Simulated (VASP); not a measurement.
# SrSe4S (R3m) in VASP: vibrations by perturbation theory with PBE

Aim: the vibrations by perturbation theory of SrSe4S with PBE.

Everything below comes from runs of VASP 6.6.1. Logs are shortened: lines on timing, memory, paths and dates and some standing lists are left out, and cuts for length are marked.

## 1. The cell of the first run

The structure is trigonal, space group R3m (No. 160). Conventional cell: a = 6.914 Å, b = 6.914 Å, c = 17.887 Å, α = 90.00°, β = 90.00°, γ = 120.00°. Sr (site symmetry 3m) has 9 Se at 3.46 to 4.34 Å and 3 S at 4.15 Å within 4.6 Å. S (site symmetry 3m) has 3 Se at 2.31 Å within 3.0 Å. Within 3.0 Å of Se (site symmetry m) lie 1 S at 2.31 Å and 1 Se at 2.66 Å. Within 3.5 Å of Se (site symmetry 3m) lie 3 Se at 2.66 Å and 1 S at 3.12 Å.

## 2. Vibrations by perturbation theory, PBE

Contents of INCAR:

```
PREC = Accurate
ENCUT = 520
EDIFF = 1E-8
ISMEAR = 1
SIGMA = 0.2
LREAL = False
LASPH = True
NELM = 60
ALGO = Normal
ISIF = 2
LWAVE = False
LCHARG = False
GGA = PE
NBANDS = 29
IBRION = 8
NSW = 1
KPAR = 4
```

Contents of KPOINTS:

```
regular mesh
0
Gamma
  6 6 6
```

Contents of POSCAR:

```
SrSe4S
1.0
    3.4568587528      1.9958183315      5.9623321438
   -3.4568587528      1.9958183315      5.9623321438
    0.0000000000     -3.9916366629      5.9623321438
Sr S Se
1 1 4
Direct
    0.4171231930      0.4171231930      0.4171231930
    0.0198560264      0.0198560264      0.0198560264
    0.8999886322      0.8999886322      0.4235787556
    0.8453218868      0.8453218868      0.8453218868
    0.8999886322      0.4235787556      0.8999886322
    0.4235787556      0.8999886322      0.8999886322
```

Potentials or basis: VASP PAW PBE potentials, release 64 (Sr_sv, S, Se).

Launch:

```console
> cat potpaw_PBE.64/Sr_sv/POTCAR potpaw_PBE.64/S/POTCAR potpaw_PBE.64/Se/POTCAR > POTCAR
> mpirun -np 4 vasp_std > vasp.out
```

OUTCAR:

```text
PREC = Accurate
   ENCUT = 520
   EDIFF = 1E-8
   ISMEAR = 1
   LREAL = False
   LASPH = True
   NELM = 60
   ISIF = 2
   GGA = PE
   IBRION = 8
   NSW = 1

 ion  position               nearest neighbor table
   1  0.417  0.417  0.417-   5 3.46   6 3.46   6 3.46   5 3.46   3 3.46   3 3.46
   2  0.020  0.020  0.020-   3 2.31   5 2.31   6 2.31
   3  0.900  0.900  0.424-   2 2.31   4 2.66   1 3.46   1 3.46
   4  0.845  0.845  0.845-   3 2.66   5 2.66   6 2.66
   5  0.900  0.424  0.900-   2 2.31   4 2.66   1 3.46   1 3.46
   6  0.424  0.900  0.900-   2 2.31   4 2.66   1 3.46   1 3.46

  LATTYP: Found a trigonal (rhomboedric) cell.
 ALAT       =     7.1751353884
 COS(alpha) =     0.5357701475

  Lattice vectors:

 A1 = (   3.4568587528,   1.9958183315,   5.9623321438)
 A2 = (  -3.4568587528,   1.9958183315,   5.9623321438)
 A3 = (   0.0000000000,  -3.9916366629,   5.9623321438)

Analysis of symmetry for initial positions (statically):
=====================================================================
 Subroutine PRICEL returns:
[... 1022 lines left out ...]
  --------------------------------------------------------------------------------
  x    -6.03978    -0.02956     0.59470    -2.64823    -2.54368    -3.39091
  y    -0.93529    -2.56884     0.34335    -3.01377    -0.60164    -2.46711
  z     1.51293    -0.86868     1.28941     2.06253     0.59085     1.08092

 SECOND DERIVATIVES (NOT SYMMETRIZED)
 ------------------------------------
               1X          1Y          1Z          2X          2Y          2Z          3X          3Y          3Z          4X          4Y          4Z          5X          5Y          5Z          6X          6Y          6Z
  1X     0.341026    0.000000    0.000000    0.086235    0.000000   -0.000000   -0.149838    0.000000    0.000000   -0.326502    0.000000   -0.000000    0.024540   -0.100677    0.005187    0.024540    0.100677   -0.005187
  1Y    -0.000000    0.341026   -0.000000   -0.000000    0.086235    0.000000    0.000000    0.082666    0.005989    0.000000   -0.326502    0.000000   -0.100677   -0.091712   -0.002995    0.100677   -0.091712   -0.002995
  1Z     0.000000   -0.000000   -0.590909    0.000000    0.000000    0.105262    0.000000    0.099004    0.096047    0.000000    0.000000    0.197504    0.085740   -0.049502    0.096047   -0.085740   -0.049502    0.096047
  2X     0.080403    0.000000   -0.000000   -7.259054    0.000000    0.000000    1.305843    0.000000    0.000000    1.992946    0.000000    0.000000    1.939931   -0.366090    1.034110    1.939931    0.366090   -1.034110
  2Y    -0.000000    0.080403    0.000000    0.000000   -7.259054   -0.000000    0.000000    2.151293    1.194087   -0.000000    1.992946    0.000000   -0.366090    1.517206   -0.597044    0.366090    1.517206   -0.597044
  2Z     0.000000    0.000000    0.107398    0.000000   -0.000000   -4.288799   -0.000000   -1.504330    0.967078    0.000000    0.000000    1.280167   -1.302788    0.752165    0.967078    1.302788    0.752165    0.967078
  3X    -0.146281   -0.000000    0.000000    1.281060    0.000000    0.000000   -1.753399    0.000000    0.000000    0.995419   -0.000000   -0.000000   -0.188399   -1.137154    0.205899   -0.188399    1.137154   -0.205899
  3Y     0.000000    0.083149    0.098746    0.000000    2.182308   -1.509367    0.000000   -5.057777   -0.044878    0.000000   -1.423599   -0.381281   -2.856079    2.107960    0.918390    2.856079    2.107960    0.918390
  3Z     0.000000    0.002003    0.096289    0.000000    1.180593    0.966171    0.000000   -0.069473    0.114983    0.000000   -0.571445    1.196843    0.915419   -0.270839   -1.187143   -0.915419   -0.270839   -1.187143
  4X    -0.321753    0.000000    0.000000    1.999635    0.000000    0.000000    0.979399    0.000000   -0.000000   -1.033303    0.000000    0.000000   -0.811989    1.034259   -0.498252   -0.811989   -1.034259    0.498252
  4Y    -0.000000   -0.321753    0.000000   -0.000000    1.999635    0.000000    0.000000   -1.409119   -0.575331   -0.000000   -1.033303   -0.000000    1.034259    0.382270    0.287666   -1.034259    0.382270    0.287666
  4Z     0.000000    0.000000    0.196694    0.000000    0.000000    1.298763    0.000000   -0.382097    1.194695    0.000000   -0.000000   -5.079542   -0.330906    0.191048    1.194695    0.330906    0.191048    1.194695
  5X     0.025791   -0.099346    0.085517    1.956996   -0.390252   -1.307150   -0.195250   -2.852123    0.898298   -0.818844    1.047465   -0.330199   -4.231683    1.430838   -0.038866    3.262990    0.863418    0.692400
  5Y    -0.099346   -0.088923   -0.049373   -0.390252    1.506372    0.754683   -1.133198    2.114811   -0.280881    1.047465    0.390664    0.190640    1.430838   -2.579493    0.022439   -0.855507   -1.343430   -0.637509
  5Z     0.001735   -0.001002    0.096289    1.022423   -0.590296    0.966171    0.223156    0.928196   -1.187143   -0.494886    0.285722    1.196843   -0.060165    0.034736    0.114983   -0.692263   -0.657357   -1.187143
  6X     0.025791    0.099346   -0.085517    1.956996    0.390252    1.307150   -0.195250    2.852123   -0.898298   -0.818844   -1.047465    0.330199    3.262990   -0.863418   -0.692400   -4.231683   -1.430838    0.038866
  6Y     0.099346   -0.088923   -0.049373    0.390252    1.506372    0.754683    1.133198    2.114811   -0.280881   -1.047465    0.390664    0.190640    0.855507   -1.343430   -0.637509   -1.430838   -2.579493    0.022439
  6Z    -0.001735   -0.001002    0.096289   -1.022423   -0.590296    0.966171   -0.223156    0.928196   -1.187143    0.494886    0.285722    1.196843    0.692263   -0.657357   -1.187143    0.060165    0.034736    0.114983

 Eigenvectors and eigenvalues of the dynamical matrix
 ----------------------------------------------------

   1 f  =    7.876617 THz    49.490245 2PiTHz  262.735666 cm-1    32.575056 meV
             X         Y         Z           dx          dy          dz
      0.000000  0.000000  7.461081     0.008216    0.000000    0.000000
      0.000000  0.000000  0.355165    -0.943787   -0.000005   -0.000000
      0.000000  1.901655 13.257580     0.091763    0.000001    0.000000
      0.000000  0.000000 15.120270     0.173783    0.000001    0.000000
      1.646882 -0.950828 13.257580     0.164038   -0.041727    0.081483
     -1.646882 -0.950828 13.257580     0.164038    0.041729   -0.081483
[... 145 lines left out ...]
  18 f/i=    2.305668 THz    14.486939 2PiTHz   76.908806 cm-1     9.535472 meV
             X         Y         Z           dx          dy          dz
      0.000000  0.000000  7.461081    -0.013726   -0.000001    0.000000
      0.000000  0.000000  0.355165     0.097041    0.000006    0.000000
      0.000000  1.901655 13.257580     0.091569   -0.000008    0.000051
      0.000000  0.000000 15.120270     0.006867    0.000000    0.000000
      1.646882 -0.950828 13.257580    -0.069363    0.092920    0.691014
     -1.646882 -0.950828 13.257580    -0.069375   -0.092915   -0.691065

--------------------------------------------------------------------------------------------------------

 ELASTIC MODULI CONTR FROM IONIC RELAXATION (kBar)
 Direction    XX          YY          ZZ          XY          YZ          ZX
 --------------------------------------------------------------------------------
 XX        -260.5005    -91.6465   -144.1573     -0.0000    -96.6166     -0.0000
 YY         -91.6465   -260.5005   -144.1573      0.0000     96.6166      0.0000
 ZZ        -144.1573   -144.1573   -149.4897     -0.0000     -0.0000     -0.0000
 XY          -0.0000      0.0000     -0.0000    -84.4270     -0.0000    -93.8232
 YZ         -96.6166     96.6166     -0.0000     -0.0000   -135.4203     -0.0000
 ZX          -0.0000      0.0000     -0.0000    -93.8232     -0.0000   -127.4931
 --------------------------------------------------------------------------------
```

OSZICAR:

```text
N       E                     dE             d eps       ncg     rms          rms(c)
DAV:   1     0.245238827624E+03    0.24524E+03   -0.15865E+04  1856   0.111E+03
DAV:   2     0.527990610647E+01   -0.23996E+03   -0.23285E+03  2336   0.218E+02
DAV:   3    -0.208464586236E+02   -0.26126E+02   -0.25874E+02  2804   0.685E+01
DAV:   4    -0.216034146239E+02   -0.75696E+00   -0.75298E+00  2843   0.116E+01
[... 175 lines left out ...]
RMM:  10    -0.888903847757E-01   -0.24792E-07    0.15173E-07  4280   0.340E-04    0.558E-05
RMM:  11    -0.888901438778E-01    0.24090E-06   -0.69563E-08  4524   0.170E-04    0.309E-05
RMM:  12    -0.888901528372E-01   -0.89595E-08   -0.23431E-07  4392   0.108E-04    0.227E-05
RMM:  13    -0.888901261619E-01    0.26675E-07   -0.59712E-08  4668   0.722E-05    0.666E-06
RMM:  14    -0.888901301358E-01   -0.39739E-08   -0.76942E-08  4696   0.535E-05    0.607E-06
 Linear response finished
```

Wall time 84 min (4 MPI ranks of Intel Xeon Platinum 8488C (Sapphire Rapids), shared host); peak memory 1.8 GiB.

Results:

- Highest phonon frequency at Γ, LO-TO splitting left out: 263 cm⁻¹
- Most unstable mode: 77i cm⁻¹

Phonon frequencies in cm⁻¹ (negative: imaginary):
```csv
q point,frequencies
"(0.000, 0.000, 0.000)",-77 -77 -52 -52 -37 -18 -18 0 0 0 48 121 121 135 170 236 263 263
```

Caveat: some modes are imaginary.
